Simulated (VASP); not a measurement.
Output of a VASP run:

### OSZICAR
```
...
   3 F= -.41595175E+02 E0= -.41595175E+02  d E =-.734415E-03
       N       E                     dE             d eps       ncg     rms          rms(c)
DAV:   1    -0.415989742024E+02   -0.37991E-02   -0.10667E-01  1029   0.527E+00    0.361E-01
DAV:   2    -0.415962276416E+02    0.27466E-02   -0.58179E-03  1088   0.130E+00    0.181E-01
DAV:   3    -0.415952567085E+02    0.97093E-03   -0.24799E-03  1063   0.871E-01    0.409E-02
DAV:   4    -0.415954062055E+02   -0.14950E-03   -0.31010E-04   828   0.170E-01    0.317E-02
DAV:   5    -0.415953722475E+02    0.33958E-04   -0.34400E-05   850   0.586E-02    0.223E-02
DAV:   6    -0.415953956808E+02   -0.23433E-04   -0.19473E-05   971   0.484E-02    0.501E-03
DAV:   7    -0.415953608047E+02    0.34876E-04   -0.93395E-06   851   0.318E-02    0.302E-03
DAV:   8    -0.415953887362E+02   -0.27931E-04   -0.37847E-06   828   0.204E-02    0.163E-03
DAV:   9    -0.415953740883E+02    0.14648E-04   -0.71956E-07   504   0.932E-03    0.339E-04
DAV:  10    -0.415953832650E+02   -0.91767E-05   -0.19352E-07   419   0.466E-03    0.227E-04
DAV:  11    -0.415953775685E+02    0.56965E-05   -0.60985E-08   416   0.275E-03    0.121E-04
DAV:  12    -0.415953782166E+02   -0.64809E-06   -0.59209E-09   414   0.976E-04
   4 F= -.41595378E+02 E0= -.41595378E+02  d E =-.203491E-03
       N       E                     dE             d eps       ncg     rms          rms(c)
DAV:   1    -0.415955022204E+02   -0.12465E-03   -0.33836E-03  1028   0.931E-01    0.646E-02
DAV:   2    -0.415954105252E+02    0.91695E-04   -0.18589E-04  1089   0.234E-01    0.322E-02
DAV:   3    -0.415953892861E+02    0.21239E-04   -0.78652E-05  1062   0.156E-01    0.733E-03
DAV:   4    -0.415953812813E+02    0.80048E-05   -0.97061E-06   826   0.301E-02    0.574E-03
DAV:   5    -0.415953886329E+02   -0.73517E-05   -0.10157E-06   557   0.104E-02    0.392E-03
DAV:   6    -0.415953835618E+02    0.50712E-05   -0.63312E-07   443   0.106E-02    0.689E-04
DAV:   7    -0.415953898930E+02   -0.63312E-05   -0.30389E-07   417   0.704E-03    0.426E-04
DAV:   8    -0.415953856021E+02    0.42909E-05   -0.10134E-07   414   0.327E-03    0.373E-04
DAV:   9    -0.415953883631E+02   -0.27610E-05   -0.33552E-08   414   0.224E-03    0.230E-04
DAV:  10    -0.415953875150E+02    0.84812E-06   -0.95808E-09   414   0.108E-03
   5 F= -.41595388E+02 E0= -.41595388E+02  d E =-.212789E-03
       N       E                     dE             d eps       ncg     rms          rms(c)
DAV:   1    -0.415957654620E+02   -0.37710E-03   -0.21111E-02   863   0.138E+00    0.113E-01
DAV:   2    -0.415956227948E+02    0.14267E-03   -0.12882E-03   932   0.430E-01    0.588E-02
DAV:   3    -0.415955593055E+02    0.63489E-04   -0.14886E-04  1041   0.181E-01    0.318E-02
DAV:   4    -0.415955321262E+02    0.27179E-04   -0.51415E-05  1145   0.879E-02    0.124E-02
DAV:   5    -0.415955436832E+02   -0.11557E-04   -0.10336E-05   847   0.329E-02    0.700E-03
DAV:   6    -0.415955305729E+02    0.13110E-04   -0.40329E-06   827   0.219E-02    0.318E-03
DAV:   7    -0.415955398452E+02   -0.92723E-05   -0.19223E-06   699   0.136E-02    0.857E-04
DAV:   8    -0.415955372370E+02    0.26082E-05   -0.16300E-07   428   0.431E-03    0.568E-04
DAV:   9    -0.415955389999E+02   -0.17629E-05   -0.46854E-08   416   0.254E-03    0.269E-04
DAV:  10    -0.415955374214E+02    0.15785E-05   -0.32234E-08   412   0.212E-03    0.885E-05
DAV:  11    -0.415955380508E+02   -0.62947E-06   -0.68180E-09   411   0.822E-04
   6 F= -.41595538E+02 E0= -.41595538E+02  d E =-.150536E-03
```

### OUTCAR
```
------------------------ aborting loop because EDIFF is reached ----------------------------------------
  FORCE on cell =-STRESS in cart. coord.  units (eV):
  Direction    XX          YY          ZZ          XY          YZ          ZX
  --------------------------------------------------------------------------------------
  Total       -0.0381924     -0.0381924      0.0489318      0.0000000      0.0000000      0.0000000
  in kB       -0.8913039     -0.8913037      1.1419318      0.0000000      0.0000000      0.0000000
  external PRESSURE =      -0.2135586 kB  Pullay stress =       0.0000000 kB
  volume of cell :       68.65
      direct lattice vectors                 reciprocal lattice vectors
     3.666092142 -0.000000000 -0.000000000     0.272770013  0.157483862  0.000000000
    -1.833046071  3.174928499  0.000000000     0.000000000  0.314967723 -0.000000000
    -0.000000000  0.000000000  5.898263210     0.000000000 -0.000000000  0.169541434
 POSITION                                       TOTAL-FORCE (eV/Angst)
 -----------------------------------------------------------------------------------
      3.66609     -0.00000     -0.00000         0.000000     -0.000000      0.000000
      1.83305      1.05831      4.43511         0.000000      0.000000      0.018405
     -0.00000      2.11662      1.46316        -0.000000     -0.000000     -0.018405
 -----------------------------------------------------------------------------------
    total drift:                                0.000000     -0.000000     -0.000000
  FREE ENERGIE OF THE ION-ELECTRON SYSTEM (eV)
  ---------------------------------------------------
  free  energy   TOTEN  =       -41.5955380508 eV

  energy  without entropy=      -41.5955380508  energy(sigma->0) =      -41.59553805

 reached required accuracy - stopping structural energy minimisation
```
(Selected blocks of OUTCAR.)

POSCAR:
```
SnS2
1
    3.6571238569     0.0000000000     0.0000000000
   -1.8285619285     3.1671617393    -0.0000000000
    0.0000000000     0.0000000000     5.8993124742
Sn S
1 2
Direct
  1.0000000000   0.0000000000   1.0000000000
  0.6666670000   0.3333330000   0.7503974273
  0.3333330000   0.6666670000   0.2496025727
```

### Question
Write an INCAR and KPOINTS that could have produced this output.

### Answer
One answer among several that fit: the input of the run itself, r2SCAN+rVV10, plane waves, VASP's PBE PAW potentials (set 64).

### KPOINTS
```
Regular mesh
0
Gamma
6 6 4
```

**INCAR**
```
ALGO = Normal
BPARAM = 11.95
CPARAM = 0.0093
EDIFF = 1E-6
EDIFFG = -0.02
ENCUT = 400
IBRION = 2
ISIF = 3
ISMEAR = 0
LASPH = .TRUE.
LCHARG = .FALSE.
LMAXMIX = 4
LMIXTAU = .TRUE.
LREAL = .FALSE.
LUSE_VDW = .TRUE.
LWAVE = .FALSE.
METAGGA = R2SCAN
NELM = 100
NSW = 60
PREC = Accurate
SIGMA = 0.05
SYSTEM = SnS2
```

POTCAR, in this order: Sn_d S (PBE.64 set). Program: vasp_std.

The structure comes from a measured SnS2 entry (P-3m1) of the Crystallography Open Database, whose conditions weren't checked. This run relaxes it. Symmetry was kept, so distortions that lower it aren't found. The start is the result of an earlier pass.
